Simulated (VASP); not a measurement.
Level of theory: PBEsol GGA, VASP's PBE PAW potentials (set 64) (plane waves; VASP).

VASP ran on this input.

**INCAR**
```
SYSTEM = TiPt
PREC = Accurate; ENCUT = 400; LREAL = .FALSE.
LASPH = .TRUE.
EDIFF = 1E-6; NELM = 100; ALGO = Normal
LMAXMIX = 6
ISMEAR = 1; SIGMA = 0.1
GGA = PS
IBRION = 2; NSW = 60; ISIF = 3
EDIFFG = -0.01
LWAVE = .FALSE.; LCHARG = .FALSE.
```

KPOINTS:
```
Automatic
0
gamma
11 11 11
0 0 0
```

File POSCAR:
```
TiPt
1
    3.1392804031    -0.0000000000    -0.0000000000
    0.0000000000     3.1392804031     0.0000000000
   -0.0000000000     0.0000000000     3.1392804031
Ti Pt
1 1
Direct
  0.5000000000   0.5000000000   0.5000000000
  0.0000000000   0.0000000000   0.0000000000
```

POTCAR, in this order: Ti_sv Pt (PBE.64 set). Program: vasp_std.

Question: What will the output report for the number of irreducible k-points (NKPTS), number of bands (NBANDS), largest plane-wave count, number of space-group operations, FFT grid (NGX, NGY, NGZ)?

Answer: 
```json
{
  "number of irreducible k-points (NKPTS)": "56",
  "number of bands (NBANDS)": "15",
  "largest_plane_wave_count": "587",
  "number_of_space_group_operations": "48",
  "FFT grid (NGX, NGY, NGZ)": "20 × 20 × 20"
}
```

The structure comes from a computed database's TiPt entry (Pm-3m); how it stands against other phases isn't given here. This run relaxes it. Symmetry was kept, so distortions that lower it aren't found. The start is the result of an earlier pass.
